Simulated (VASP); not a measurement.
Computed with PBE GGA, VASP's PBE PAW potentials (set 64) (plane waves; VASP).

The input files of a VASP run:

### KPOINTS
```
Automatic mesh
0
Gamma
4 4 4
0 0 0
```

POSCAR:
```
GaSb
1
    0.0000000000     3.0901360000     3.0901360000
    3.0901360000     0.0000000000     3.0901360000
    3.0901360000     3.0901360000     0.0000000000
Ga Sb
1 1
Direct
  0.0000000000   0.0000000000   0.0000000000
  0.2500000000   0.2500000000   0.2500000000
```

INCAR:
```
SYSTEM=GaSb
PREC=Normal; ENCUT=500; LREAL=.FALSE.
LASPH=.TRUE.
EDIFF=1E-8; NELM=100; ALGO=Normal
ISMEAR=0; SIGMA=0.01
GGA=PE
LWAVE=.TRUE.; LCHARG=.FALSE.
```

POTCAR, in this order: Ga_d_GW Sb_d_GW (PBE.64 set). Program: vasp_std.

What VASP printed:

File OSZICAR:
```
       N       E                     dE             d eps       ncg     rms          rms(c)
DAV:   1     0.233535835322E+03    0.23354E+03   -0.13002E+04   346   0.150E+04
DAV:   2     0.176702524383E+02   -0.21587E+03   -0.21298E+03   468   0.104E+03
DAV:   3    -0.618550447337E+01   -0.23856E+02   -0.23436E+02   500   0.237E+02
DAV:   4    -0.722357705366E+01   -0.10381E+01   -0.10323E+01   504   0.421E+01
DAV:   5    -0.725122963083E+01   -0.27653E-01   -0.27589E-01   440   0.586E+00    0.365E+00
DAV:   6    -0.720302337987E+01    0.48206E-01   -0.15253E-01   520   0.848E+00    0.223E+00
DAV:   7    -0.718666912478E+01    0.16354E-01   -0.39106E-02   456   0.489E+00    0.343E-01
DAV:   8    -0.718831057849E+01   -0.16415E-02   -0.30889E-03   480   0.115E+00    0.926E-02
DAV:   9    -0.718912308557E+01   -0.81251E-03   -0.10151E-03   456   0.413E-01    0.294E-02
DAV:  10    -0.718925057766E+01   -0.12749E-03   -0.14011E-04   440   0.242E-01    0.720E-03
DAV:  11    -0.718926682009E+01   -0.16242E-04   -0.23026E-05   432   0.596E-02    0.274E-03
DAV:  12    -0.718926739929E+01   -0.57920E-06   -0.22959E-06   408   0.607E-02    0.998E-04
DAV:  13    -0.718926769330E+01   -0.29400E-06   -0.25673E-07   440   0.168E-02    0.401E-04
DAV:  14    -0.718926771975E+01   -0.26451E-07   -0.55557E-08   312   0.348E-03    0.487E-05
DAV:  15    -0.718926772268E+01   -0.29304E-08   -0.34624E-09   232   0.113E-03
   1 F= -.71892677E+01 E0= -.71891472E+01  d E =-.241034E-03
```

OUTCAR:
```
------------------------ aborting loop because EDIFF is reached ----------------------------------------
  FORCE on cell =-STRESS in cart. coord.  units (eV):
  Direction    XX          YY          ZZ          XY          YZ          ZX
  --------------------------------------------------------------------------------------
  Total        0.4774185      0.4774185      0.4774185      0.0000000      0.0000000     -0.0000000
  in kB       12.9612545     12.9612545     12.9612545      0.0000000      0.0000000     -0.0000000
  external PRESSURE =      12.9612545 kB  Pullay stress =       0.0000000 kB
  volume of cell :       59.02
      direct lattice vectors                 reciprocal lattice vectors
     0.000000000  3.090136000  3.090136000    -0.161805176  0.161805176  0.161805176
     3.090136000  0.000000000  3.090136000     0.161805176 -0.161805176  0.161805176
     3.090136000  3.090136000  0.000000000     0.161805176  0.161805176 -0.161805176
  FREE ENERGIE OF THE ION-ELECTRON SYSTEM (eV)
  ---------------------------------------------------
  free  energy   TOTEN  =        -7.1892677227 eV

  energy  without entropy=       -7.1890266883  energy(sigma->0) =       -7.18914721
```
(Selected blocks of OUTCAR.)

OUTCAR:
```
 val. band max:        3.5492722356   @ k =   0.0000   0.0000   0.0000

 cond. band min:       3.8887396958   @ k =   0.5000   0.0000   0.0000


 Fermi energy:         3.5522984790

 k-point     1 :       0.0000    0.0000    0.0000
  band No.  band energies     occupation
      1     -25.1267      2.00000
      2     -25.1267      2.00000
      3     -25.1267      2.00000
      4     -25.1101      2.00000
      5     -25.1101      2.00000
      6     -11.4302      2.00000
      7     -11.4302      2.00000
      8     -11.4302      2.00000
      9     -11.3861      2.00000
     10     -11.3861      2.00000
     11      -7.7194      2.00000
     12       3.3674      2.00000
     13       3.5492      1.33433
     14       3.5492      1.33433
     15       3.5493      1.33133
     16       6.3268      0.00000
     17       6.3268      0.00000
     18       6.3268      0.00000

 k-point     2 :       0.2500    0.0000    0.0000
  band No.  band energies     occupation
      1     -25.1265      2.00000
      2     -25.1255      2.00000
      3     -25.1255      2.00000
      4     -25.1098      2.00000
      5     -25.1098      2.00000
      6     -11.4428      2.00000
      7     -11.4249      2.00000
      8     -11.4249      2.00000
      9     -11.3867      2.00000
     10     -11.3867      2.00000
     11      -7.1280      2.00000
     12      -0.4287      2.00000
     13       2.8781      2.00000
     14       2.8781      2.00000
     15       4.2797      0.00000
     16       7.1676      0.00000
     17       7.1676      0.00000
     18       8.6264      0.00000

 k-point     3 :       0.5000    0.0000    0.0000
  band No.  band energies     occupation
      1     -25.1262      2.00000
      2     -25.1244      2.00000
      3     -25.1244      2.00000
      4     -25.1093      2.00000
      5     -25.1093      2.00000
      6     -11.4548      2.00000
      7     -11.4205      2.00000
      8     -11.4205      2.00000
      9     -11.3863      2.00000
...
```

Unless said otherwise, spin-orbit coupling is left out, though it shifts the bands of the heavy elements here.

The compound is GaSb in the zinc blende structure. PBE closes its gap here: the threefold level at Γ is only partly filled, so the band edges that VASP prints don't bound a gap. Real GaSb is a semiconductor. This cell is one point of a volume scan, at 1.04 of the reference volume. The k-mesh is coarse (spacing up to 0.44 per Å, 2π included), so the numbers may not be converged in it.
